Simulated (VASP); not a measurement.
# From one sheet to two: SnSe monolayer, part 4 of 7

Aim: relax SnSe monolayer, place its levels against the vacuum, then find how two sheets stack and bind.

VASP 6.6.1, plane waves and PAW; the level of theory is named at each step.

So far. Step 6 (The slab in a field, field 0.1): Energy at zero smearing: -7.80015 eV. Step 7 (With spin-orbit coupling): On this path the gap is indirect, 0.85 eV, with the valence top between Γ and X and the conduction bottom between Y and Γ. The least direct gap is 0.88 eV.

### 8. A rigid stacking

This step: optB86b-vdW; plane waves and PAW (Sn, Se) (VASP 6.6.1).

System of this step: bilayer of SnSe monolayer. The cell holds 8 atoms: 4 Sn and 4 Se. Cell: a = 4.297 Å, b = 4.269 Å, c = 25.724 Å, α = 90.0°, β = 90.0°, γ = 90.0°. upper sheet same orientation, shifted by (0.00, 0.00). Vacuum lies along c.

Two rigid sheets are set at a typed distance in several high-symmetry stackings, to find where to start. The upper sheet is shifted or turned in the plane and never flipped over.

File INCAR:

```
SYSTEM = SnSe
PREC = Normal
ENCUT = 350
EDIFF = 1E-05
NELM = 120
ISMEAR = 0
SIGMA = 0.03
LREAL = .FALSE.
ALGO = Fast
GGA = MK
AGGAC = 0
LUSE_VDW = .TRUE.
PARAM1 = 0.1234
PARAM2 = 1
LASPH = .TRUE.
NBANDS = 28
LORBIT = 11
LWAVE = .FALSE.
LCHARG = .FALSE.
KPAR = 4
IDIPOL = 3
LDIPOL = .TRUE.
DIPOL = 0.5 0.5 0.5
```

File POSCAR:

```
SnSe
1.0
    4.2966651116      0.0000000000      0.0000000000
    0.0000000000      4.2692738938      0.0000000000
    0.0000000000      0.0000000000     25.7242363672
Sn Se
4 4
Direct
    0.0751258500      0.0000000000      0.4397455400
    0.5751258500      0.5000000000      0.3304276900
    0.0751258500      0.0000000000      0.6695723100
    0.5751258500      0.5000000000      0.5602544600
    0.5448741500      0.5000000000      0.4359319400
    0.0448741500      0.0000000000      0.3342412900
    0.5448741500      0.5000000000      0.6657587100
    0.0448741500      0.0000000000      0.5640680600
```

File KPOINTS:

```
Automatic mesh
0
Gamma
7 7 1
0 0 0
```

Potentials, in the order of the species: Sn and Se (PBE family, release 64).

Started as:

```
mpirun -np 4 vasp_std
```

The log of the run:

```text
[banner, memory and clock lines left out]
running    4 mpi-ranks, on    1 nodes
 distrk:  each k-point on    1 cores,    4 groups
 distr:  one band on    1 cores,    1 groups

 POSCAR found type information on POSCAR SnSe
 POSCAR found :  2 types and       8 ions
 [... a notice as in an earlier step ...]

 [... a notice as in an earlier step ...]

 LDA part: xc-table for (Slater+PW92), standard interpolation
 POSCAR, INCAR and KPOINTS ok, starting setup
 FFT: planning ... GRIDC
 FFT: planning ... GRID_SOFT
 FFT: planning ... GRID
 WAVECAR not read
 entering main loop
       N       E                     dE             d eps       ncg     rms          rms(c)
DAV:   1     0.244116256869E+03    0.24412E+03   -0.10702E+04   896   0.775E+02
DAV:   2     0.161525925019E+02   -0.22796E+03   -0.22204E+03  1288   0.158E+02
DAV:   3    -0.156135257089E+02   -0.31766E+02   -0.31371E+02  1072   0.642E+01
DAV:   4    -0.169735341717E+02   -0.13600E+01   -0.13534E+01  1216   0.145E+01
DAV:   5    -0.170097365577E+02   -0.36202E-01   -0.36163E-01  1240   0.225E+00    0.643E+00
RMM:   6    -0.161087331772E+02    0.90100E+00   -0.16828E+00   907   0.385E+00    0.381E+00
RMM:   7    -0.161268408909E+02   -0.18108E-01   -0.14388E+00   978   0.329E+00    0.147E+00
RMM:   8    -0.161010943115E+02    0.25747E-01   -0.29043E-01   991   0.192E+00    0.374E-01
RMM:   9    -0.160900575657E+02    0.11037E-01   -0.41278E-02  1135   0.737E-01    0.109E-01
RMM:  10    -0.160898932472E+02    0.16432E-03   -0.14807E-02  1277   0.320E-01    0.109E-01
RMM:  11    -0.160878564540E+02    0.20368E-02   -0.37368E-03  1122   0.201E-01    0.358E-02
RMM:  12    -0.160875043957E+02    0.35206E-03   -0.75158E-04  1209   0.852E-02    0.361E-02
RMM:  13    -0.160869271483E+02    0.57725E-03   -0.36884E-04  1146   0.656E-02    0.150E-02
RMM:  14    -0.160868200183E+02    0.10713E-03   -0.18163E-04  1086   0.503E-02    0.188E-02
RMM:  15    -0.160868105207E+02    0.94976E-05   -0.13043E-04  1020   0.468E-02    0.520E-03
RMM:  16    -0.160868078439E+02    0.26769E-05   -0.52977E-05   935   0.188E-02
   1 F= -.16086808E+02 E0= -.16086808E+02  d E =-.436402E-12
```

Run time: 58 s. Hardware: 4 MPI ranks of AMD EPYC 9R45, shared host; peak memory 2.1 GiB.

Parts of OUTCAR (step 8):

```text
   k-points           NKPTS =     16   k-points in BZ     NKDIM =     16   number of bands    NBANDS=     28

   ENCUT  =  350.0 eV  25.72 Ry    5.07 a.u.   6.55  6.51 39.24*2*pi/ulx,y,z

   NELECT =      40.0000    total number of electrons

 E-fermi :  -0.4919

 k-point     1 :       0.0000    0.0000    0.0000
  band No.  band energies     occupation
    ...
     16      -2.7384      2.00000
     17      -2.5283      2.00000
     18      -2.5269      2.00000
     19      -1.8630      2.00000
     20      -0.9172      2.00000
     21       0.5329      0.00000
     22       1.7953      0.00000
     23       2.5971      0.00000
     24       2.9080      0.00000
     25       2.9526      0.00000
    ...

Total vdW correction in eV:     12.0740547

  Total       -0.1257931     -0.1637598      3.9701500      0.0000000      0.0000000      0.0000000
  in kB       -0.4271095     -0.5560193     13.4799874      0.0000000      0.0000000      0.0000000
  external PRESSURE =       4.1656195 kB  Pullay stress =       0.0000000 kB

 POSITION                                       TOTAL-FORCE (eV/Angst)
 -----------------------------------------------------------------------------------
      0.32279      0.00000     11.31212        -0.043396      0.000000      0.037352
      2.47112      2.13464      8.50000         0.045487      0.000000     -0.200285
      0.32279      0.00000     17.22424         0.045487      0.000000      0.200285
      2.47112      2.13464     14.41212        -0.043396      0.000000     -0.037352
      2.34114      2.13464     11.21402         0.033255      0.000000      0.145518
      0.19281      0.00000      8.59810        -0.035346      0.000000     -0.333284
      2.34114      2.13464     17.12613        -0.035346      0.000000      0.333284
      0.19281      0.00000     14.51022         0.033255      0.000000     -0.145518
 -----------------------------------------------------------------------------------
    total drift:                               -0.001819      0.000000     -0.000003

  FREE ENERGIE OF THE ION-ELECTRON SYSTEM (eV)
  ---------------------------------------------------
  free  energy   TOTEN  =       -16.0868078439 eV

  energy  without entropy=      -16.0868078439  energy(sigma->0) =      -16.08680784

Total vdW correction in eV:     12.0741961

 vacuum level on the upper side and lower side of the slab         2.933         2.933

[... 4 parts as in an earlier step ...]

[... 12 further parts left out ...]
```

This step gave:

```
electronic cycles              : 16
electrons                      : 40
free energy (TOTEN)            : -16.09 eV
Fermi energy                   : -0.4919 eV
gap on the k-mesh              : 0.6603 eV
least direct gap on the k-mesh : 0.6756 eV
```

Force by atom:

| atom | x (eV/Å) | y (eV/Å) | z (eV/Å) | size |
| --- | --- | --- | --- | --- |
| Sn1 | -0.043 | 0.000 | 0.037 | 0.057 |
| Sn2 | 0.045 | 0.000 | -0.200 | 0.205 |
| Sn3 | 0.045 | 0.000 | 0.200 | 0.205 |
| Sn4 | -0.043 | 0.000 | -0.037 | 0.057 |
| Se5 | 0.033 | 0.000 | 0.146 | 0.149 |
| Se6 | -0.035 | 0.000 | -0.333 | 0.335 |
| Se7 | -0.035 | 0.000 | 0.333 | 0.335 |
| Se8 | 0.033 | 0.000 | -0.146 | 0.149 |

Energy at zero smearing: -16.08681 eV.

### 9. A rigid stacking

INCAR is that of step 8.

File POSCAR:

```
SnSe
1.0
    4.2966651116      0.0000000000      0.0000000000
    0.0000000000      4.2692738938      0.0000000000
    0.0000000000      0.0000000000     25.7242363672
Sn Se
4 4
Direct
    0.0751258500      0.0000000000      0.4397455400
    0.5751258500      0.5000000000      0.3304276900
    0.5751258500      0.0000000000      0.6695723100
    0.0751258500      0.5000000000      0.5602544600
    0.5448741500      0.5000000000      0.4359319400
    0.0448741500      0.0000000000      0.3342412900
    0.0448741500      0.5000000000      0.6657587100
    0.5448741500      0.0000000000      0.5640680600
```

KPOINTS is that of step 8.

Started as:

```
mpirun -np 4 vasp_std
```

The log of the run:

```text
[... set-up lines as in an earlier step ...]
 entering main loop
       N       E                     dE             d eps       ncg     rms          rms(c)
DAV:   1     0.243510151060E+03    0.24351E+03   -0.10683E+04   896   0.775E+02
DAV:   2     0.156111363528E+02   -0.22790E+03   -0.22116E+03  1296   0.157E+02
DAV:   3    -0.157405148781E+02   -0.31352E+02   -0.30946E+02  1020   0.644E+01
DAV:   4    -0.171382026799E+02   -0.13977E+01   -0.13916E+01  1316   0.146E+01
[...]
RMM:  19    -0.162183641656E+02   -0.36578E-04   -0.11639E-05   724   0.828E-03    0.934E-04
RMM:  20    -0.162183806682E+02   -0.16503E-04   -0.52963E-06   624   0.588E-03    0.825E-04
RMM:  21    -0.162183878644E+02   -0.71962E-05   -0.29493E-06   601   0.509E-03
   1 F= -.16218388E+02 E0= -.16218388E+02  d E =-.130380E-17
```

It took 77 s on 4 MPI ranks; peak memory 2.1 GiB.

From OUTCAR (step 9):

```text
  Total       -0.1259643     -0.1055862      0.0228114      0.0000000      0.0000000      0.0000000
  in kB       -0.4276910     -0.3585005      0.0774522      0.0000000      0.0000000      0.0000000
  external PRESSURE =      -0.2362464 kB  Pullay stress =       0.0000000 kB

 POSITION                                       TOTAL-FORCE (eV/Angst)
 -----------------------------------------------------------------------------------
      0.32279      0.00000     11.31212        -0.015176      0.000000      0.176643
      2.47112      2.13464      8.50000        -0.004555      0.000000     -0.040837
      2.47112      0.00000     17.22424        -0.004555      0.000000      0.040837
      0.32279      2.13464     14.41212        -0.015176      0.000000     -0.176643
      2.34114      2.13464     11.21402         0.024107      0.000000      0.022917
      0.19281      0.00000      8.59810        -0.004377      0.000000     -0.038495
      0.19281      2.13464     17.12613        -0.004377      0.000000      0.038495
      2.34114      0.00000     14.51022         0.024107      0.000000     -0.022917
 -----------------------------------------------------------------------------------
    total drift:                               -0.001653      0.000000     -0.000003

  FREE ENERGIE OF THE ION-ELECTRON SYSTEM (eV)
  ---------------------------------------------------
  free  energy   TOTEN  =       -16.2183878644 eV

  energy  without entropy=      -16.2183878644  energy(sigma->0) =      -16.21838786

[... 2 parts as in an earlier step ...]

[... 1 further part left out ...]
[key lines of the parts left out:]
E-fermi :  -0.4621
```

Energy at zero smearing: -16.21839 eV.

### 10. A rigid stacking

INCAR is that of step 9.

File POSCAR:

```
SnSe
1.0
    4.2966651116      0.0000000000      0.0000000000
    0.0000000000      4.2692738938      0.0000000000
    0.0000000000      0.0000000000     25.7242363672
Sn Se
4 4
Direct
    0.0751258500      0.0000000000      0.4397455400
    0.5751258500      0.5000000000      0.3304276900
    0.0751258500      0.5000000000      0.6695723100
    0.5751258500      0.0000000000      0.5602544600
    0.5448741500      0.5000000000      0.4359319400
    0.0448741500      0.0000000000      0.3342412900
    0.5448741500      0.0000000000      0.6657587100
    0.0448741500      0.5000000000      0.5640680600
```

KPOINTS is that of step 9.

Started as:

```
mpirun -np 4 vasp_std
```

The log of the run:

```text
[... set-up lines as in an earlier step ...]
 entering main loop
       N       E                     dE             d eps       ncg     rms          rms(c)
DAV:   1     0.243203905622E+03    0.24320E+03   -0.10691E+04   896   0.775E+02
DAV:   2     0.159249140440E+02   -0.22728E+03   -0.22136E+03  1272   0.158E+02
DAV:   3    -0.158008751913E+02   -0.31726E+02   -0.31331E+02  1048   0.643E+01
DAV:   4    -0.171407490562E+02   -0.13399E+01   -0.13329E+01  1284   0.144E+01
[...]
RMM:  19    -0.162227236740E+02   -0.47751E-04   -0.12363E-05   732   0.890E-03    0.771E-04
RMM:  20    -0.162227430473E+02   -0.19373E-04   -0.66247E-06   659   0.646E-03    0.840E-04
RMM:  21    -0.162227505388E+02   -0.74915E-05   -0.29793E-06   592   0.511E-03
   1 F= -.16222751E+02 E0= -.16222751E+02  d E =-.360468E-12
```

The job ended after 78 s (4 MPI ranks; peak memory 2.1 GiB; 4.7 min of CPU time).

Parts of OUTCAR (step 10):

```text
  Total       -0.0627789     -0.1873190      0.0141837      0.0000000      0.0000000      0.0000000
  in kB       -0.2131552     -0.6360106      0.0481585      0.0000000      0.0000000      0.0000000
  external PRESSURE =      -0.2670025 kB  Pullay stress =       0.0000000 kB

 POSITION                                       TOTAL-FORCE (eV/Angst)
 -----------------------------------------------------------------------------------
      0.32279      0.00000     11.31212         0.009458      0.000000      0.183395
      2.47112      2.13464      8.50000         0.000123      0.000000     -0.040187
      0.32279      2.13464     17.22424         0.000123      0.000000      0.040187
      2.47112      0.00000     14.41212         0.009458      0.000000     -0.183395
      2.34114      2.13464     11.21402        -0.005517      0.000000      0.025942
      0.19281      0.00000      8.59810        -0.004063      0.000000     -0.041784
      2.34114      0.00000     17.12613        -0.004063      0.000000      0.041784
      0.19281      2.13464     14.51022        -0.005517      0.000000     -0.025942
 -----------------------------------------------------------------------------------
    total drift:                               -0.001821      0.000000     -0.000003

  FREE ENERGIE OF THE ION-ELECTRON SYSTEM (eV)
  ---------------------------------------------------
  free  energy   TOTEN  =       -16.2227505388 eV

  energy  without entropy=      -16.2227505388  energy(sigma->0) =      -16.22275054

[... 2 parts as in an earlier step ...]

[... 1 further part left out ...]
[key lines of the parts left out:]
E-fermi :  -0.5313
```

Energy at zero smearing: -16.22275 eV.

### 11. A rigid stacking

INCAR is that of step 10.

File POSCAR:

```
SnSe
1.0
    4.2966651116      0.0000000000      0.0000000000
    0.0000000000      4.2692738938      0.0000000000
    0.0000000000      0.0000000000     25.7242363672
Sn Se
4 4
Direct
    0.0751258500      0.0000000000      0.4397455400
    0.5751258500      0.5000000000      0.3304276900
    0.5751258500      0.5000000000      0.6695723100
    0.0751258500      0.0000000000      0.5602544600
    0.5448741500      0.5000000000      0.4359319400
    0.0448741500      0.0000000000      0.3342412900
    0.0448741500      0.0000000000      0.6657587100
    0.5448741500      0.5000000000      0.5640680600
```

KPOINTS is that of step 10.

Started as:

```
mpirun -np 4 vasp_std
```

The log of the run:

```text
[... set-up lines as in an earlier step ...]
 entering main loop
       N       E                     dE             d eps       ncg     rms          rms(c)
DAV:   1     0.243521315289E+03    0.24352E+03   -0.10711E+04   896   0.775E+02
DAV:   2     0.161303569706E+02   -0.22739E+03   -0.22032E+03  1272   0.158E+02
DAV:   3    -0.154182996944E+02   -0.31549E+02   -0.31142E+02  1068   0.643E+01
DAV:   4    -0.167233128991E+02   -0.13050E+01   -0.12988E+01  1256   0.142E+01
[...]
RMM:  15    -0.158466069967E+02    0.87121E-05   -0.13876E-04  1009   0.427E-02    0.239E-03
RMM:  16    -0.158466200626E+02   -0.13066E-04   -0.58353E-05   948   0.197E-02    0.150E-03
RMM:  17    -0.158466163622E+02    0.37004E-05   -0.46535E-05   871   0.136E-02
   1 F= -.15846616E+02 E0= -.15846614E+02  d E =-.571631E-05
```

Elapsed: 59 s, on 4 MPI ranks; peak memory 2.1 GiB; 3.5 min of CPU time.

From OUTCAR (step 11):

```text
  Total       -0.4961690     -0.5212555      4.5054377      0.0000000      0.0000000      0.0000000
  in kB       -1.6846598     -1.7698368     15.2974680      0.0000000      0.0000000      0.0000000
  external PRESSURE =       3.9476571 kB  Pullay stress =       0.0000000 kB

 POSITION                                       TOTAL-FORCE (eV/Angst)
 -----------------------------------------------------------------------------------
      0.32279      0.00000     11.31212        -0.024462     -0.000000     -0.611354
      2.47112      2.13464      8.50000        -0.020499      0.000000     -0.085516
      2.47112      2.13464     17.22424        -0.020499      0.000000      0.085516
      0.32279      0.00000     14.41212        -0.024462     -0.000000      0.611354
      2.34114      2.13464     11.21402         0.041255     -0.000000     -0.201791
      0.19281      0.00000      8.59810         0.003706     -0.000000     -0.143654
      0.19281      0.00000     17.12613         0.003706     -0.000000      0.143654
      2.34114      2.13464     14.51022         0.041255     -0.000000      0.201791
 -----------------------------------------------------------------------------------
    total drift:                               -0.001889      0.000000     -0.000003

  FREE ENERGIE OF THE ION-ELECTRON SYSTEM (eV)
  ---------------------------------------------------
  free  energy   TOTEN  =       -15.8466163622 eV

  energy  without entropy=      -15.8466106459  energy(sigma->0) =      -15.84661350

[... 2 parts as in an earlier step ...]

[... 1 further part left out ...]
[key lines of the parts left out:]
E-fermi :  -0.2169
```

Energy at zero smearing: -15.84661 eV.

### 12. A rigid stacking

INCAR is that of step 11.

File POSCAR:

```
SnSe
1.0
    4.2966651116      0.0000000000      0.0000000000
    0.0000000000      4.2692738938      0.0000000000
    0.0000000000      0.0000000000     25.7242363672
Sn Se
4 4
Direct
    0.0751258500      0.0000000000      0.4397455400
    0.5751258500      0.5000000000      0.3304276900
    0.9248741500      0.0000000000      0.6695723100
    0.4248741500      0.5000000000      0.5602544600
    0.5448741500      0.5000000000      0.4359319400
    0.0448741500      0.0000000000      0.3342412900
    0.4551258500      0.5000000000      0.6657587100
    0.9551258500      0.0000000000      0.5640680600
```

KPOINTS is that of step 11.

Started as:

```
mpirun -np 4 vasp_std
```

The log of the run:

```text
[... set-up lines as in an earlier step ...]
 entering main loop
       N       E                     dE             d eps       ncg     rms          rms(c)
DAV:   1     0.243810447118E+03    0.24381E+03   -0.10694E+04   896   0.775E+02
DAV:   2     0.160524377212E+02   -0.22776E+03   -0.22167E+03  1296   0.158E+02
DAV:   3    -0.155860051642E+02   -0.31638E+02   -0.31235E+02  1056   0.641E+01
DAV:   4    -0.169746730813E+02   -0.13887E+01   -0.13817E+01  1256   0.145E+01
[...]
RMM:  14    -0.160793709518E+02    0.46695E-04   -0.15800E-04  1066   0.443E-02    0.196E-02
RMM:  15    -0.160793390963E+02    0.31855E-04   -0.10669E-04  1017   0.447E-02    0.487E-03
RMM:  16    -0.160793404830E+02   -0.13867E-05   -0.57171E-05   952   0.192E-02
   1 F= -.16079340E+02 E0= -.16079340E+02  d E =-.195094E-11
```

Elapsed: 58 s, on 4 MPI ranks; peak memory 2.1 GiB.

From OUTCAR (step 12):

```text
  Total       -0.1237071     -0.0360111      3.4752987      0.0000000      0.0000000     -0.1897339
  in kB       -0.4200271     -0.1222698     11.7998015      0.0000000      0.0000000     -0.6442099
  external PRESSURE =       3.7525015 kB  Pullay stress =       0.0000000 kB

 POSITION                                       TOTAL-FORCE (eV/Angst)
 -----------------------------------------------------------------------------------
      0.32279      0.00000     11.31212        -0.112292      0.000000      0.008717
      2.47112      2.13464      8.50000         0.025354      0.000000     -0.173654
      3.97387      0.00000     17.22424        -0.025354      0.000000      0.173654
      1.82554      2.13464     14.41212         0.112292      0.000000     -0.008717
      2.34114      2.13464     11.21402         0.127896      0.000000      0.117580
      0.19281      0.00000      8.59810        -0.013137      0.000000     -0.280931
      1.95552      2.13464     17.12613         0.013137      0.000000      0.280931
      4.10386      0.00000     14.51022        -0.127896      0.000000     -0.117580
 -----------------------------------------------------------------------------------
    total drift:                               -0.000000      0.000000     -0.000000

  FREE ENERGIE OF THE ION-ELECTRON SYSTEM (eV)
  ---------------------------------------------------
  free  energy   TOTEN  =       -16.0793404830 eV

  energy  without entropy=      -16.0793404830  energy(sigma->0) =      -16.07934048

[... 2 parts as in an earlier step ...]

[... 1 further part left out ...]
[key lines of the parts left out:]
E-fermi :  -0.4745
```

Energy at zero smearing: -16.07934 eV.

(Part 4 of 7 ends here.)

[Lines on the potential files, build, host, timing and source positions are cut from VASP's logs without a mark.]

[Logs are printed without paths, hosts, clocks, repeated set-up lines and the standing remarks that a program may print on its own settings, such as how far it seeks lower states.]

[Hosts, paths, dates, database ids (printed as entryN), source tags and the programs' standing remarks are cut or masked in the printed files.]

[Runs that stopped without an error message from VASP are left out.]

[In band tables of VASP the shares of atoms and orbitals are scaled to a sum of 1 inside the atoms' spheres.]
